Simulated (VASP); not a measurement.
The input files of a VASP run:

INCAR:
```
SYSTEM = K2S
PREC = Accurate
ENCUT = 400
EDIFF = 1E-6
NELM = 100
ALGO = Normal
LREAL = .FALSE.
LASPH = .TRUE.
ISMEAR = 0
SIGMA = 0.05
GGA = PE
LWAVE = .FALSE.
LCHARG = .FALSE.
ISIF = 2
IBRION = 2
NSW = 40
EDIFFG = -0.01
```

KPOINTS:
```
Automatic mesh
0
Gamma
4 4 4
0 0 0
```

**POSCAR**
```
K2S
1
    0.0000000000     3.7791000000     3.7791000000
    3.7791000000     0.0000000000     3.7791000000
    3.7791000000     3.7791000000     0.0000000000
K S
2 1
Selective dynamics
Direct
  0.2407385356   0.2592614644   0.2724921278 F F F
  0.7500000000   0.7500000000   0.7500000000 F F F
  0.0000000000   0.0000000000   0.0000000000 F F F
```

POTCAR, in this order: K_sv S (PBE.64 set). Program: vasp_std.

The resulting files:

### standard output
```
 POSCAR found type information on POSCAR K S
 POSCAR found :  2 types and       3 ions
 Reading from existing POTCAR
 Reading from existing POTCAR
 LDA part: xc-table for (Slater+PW92), standard interpolation
 POSCAR, INCAR and KPOINTS ok, starting setup
 WAVECAR not read
 entering main loop
       N       E                     dE             d eps       ncg     rms          rms(c)
DAV:   1     0.132548597039E+03    0.13255E+03   -0.97586E+03  1152   0.105E+03
DAV:   2    -0.913465945897E+00   -0.13346E+03   -0.13131E+03  1384   0.303E+02
DAV:   3    -0.106669239895E+02   -0.97535E+01   -0.97373E+01  2216   0.639E+01
DAV:   4    -0.108668253139E+02   -0.19990E+00   -0.19986E+00  1584   0.868E+00
DAV:   5    -0.108755673898E+02   -0.87421E-02   -0.87420E-02  1920   0.120E+00    0.502E+00
DAV:   6    -0.946603843099E+01    0.14095E+01   -0.43837E+00  1504   0.857E+00    0.438E+00
DAV:   7    -0.938459219585E+01    0.81446E-01   -0.10775E+00  1464   0.375E+00    0.345E+00
DAV:   8    -0.940250923954E+01   -0.17917E-01   -0.23805E-01  1224   0.204E+00    0.625E-01
DAV:   9    -0.939531997732E+01    0.71893E-02   -0.71756E-02  1464   0.872E-01    0.562E-01
DAV:  10    -0.940091176104E+01   -0.55918E-02   -0.77984E-03  1160   0.401E-01    0.789E-02
DAV:  11    -0.940114227320E+01   -0.23051E-03   -0.23131E-03  1568   0.162E-01    0.471E-02
DAV:  12    -0.940145141710E+01   -0.30914E-03   -0.93483E-04  1168   0.112E-01    0.485E-02
DAV:  13    -0.940145269033E+01   -0.12732E-05   -0.73370E-05  1568   0.286E-02    0.158E-02
DAV:  14    -0.940145245670E+01    0.23363E-06   -0.85505E-06  1104   0.108E-02
   1 F= -.94014525E+01 E0= -.94014525E+01  d E =-.940145E+01
 reached required accuracy - stopping structural energy minimisation
```

### OUTCAR
```
------------------------ aborting loop because EDIFF is reached ----------------------------------------
  FORCE on cell =-STRESS in cart. coord.  units (eV):
  Direction    XX          YY          ZZ          XY          YZ          ZX
  --------------------------------------------------------------------------------------
  Total       -0.3777408     -0.3841677     -0.3853661      0.0104337     -0.1017532     -0.0433366
  in kB       -5.6067256     -5.7021189     -5.7199070      0.1548658     -1.5103012     -0.6432358
  external PRESSURE =      -5.6762505 kB  Pullay stress =       0.0000000 kB
  volume of cell :      107.94
      direct lattice vectors                 reciprocal lattice vectors
     0.000000000  3.779100000  3.779100000    -0.132306634  0.132306634  0.132306634
     3.779100000  0.000000000  3.779100000     0.132306634 -0.132306634  0.132306634
     3.779100000  3.779100000  0.000000000     0.132306634  0.132306634 -0.132306634
  FREE ENERGIE OF THE ION-ELECTRON SYSTEM (eV)
  ---------------------------------------------------
  free  energy   TOTEN  =        -9.4014524567 eV

  energy  without entropy=       -9.4014524567  energy(sigma->0) =       -9.40145246

 reached required accuracy - stopping structural energy minimisation
```
(Selected blocks of OUTCAR.)

The run ends quietly. Is anything wrong with it?

The cause: selective dynamics freezes every atom. The run ends without an error. Against the sound run, the energy per atom (σ→0) rises by 0.004 eV/atom; the pressure rises by 0.04 GPa; the band gap decreases by 0.02 eV. To mend it, correct POSCAR.
POSCAR:
```
K2S
1
    0.0000000000     3.7791000000     3.7791000000
    3.7791000000     0.0000000000     3.7791000000
    3.7791000000     3.7791000000     0.0000000000
K S
2 1
Direct
  0.2407385356   0.2592614644   0.2724921278
  0.7500000000   0.7500000000   0.7500000000
  0.0000000000   0.0000000000   0.0000000000
```
The mended run (PBE GGA, plane waves, VASP's PBE PAW potentials (set 64)) converges, and its OSZICAR ends with
```
   7 F= -.94135588E+01 E0= -.94135588E+01  d E =-.331827E-03
```

The compound is K2S in the antifluorite structure. The cell was not relaxed at this level, atoms are displaced from their ideal sites.
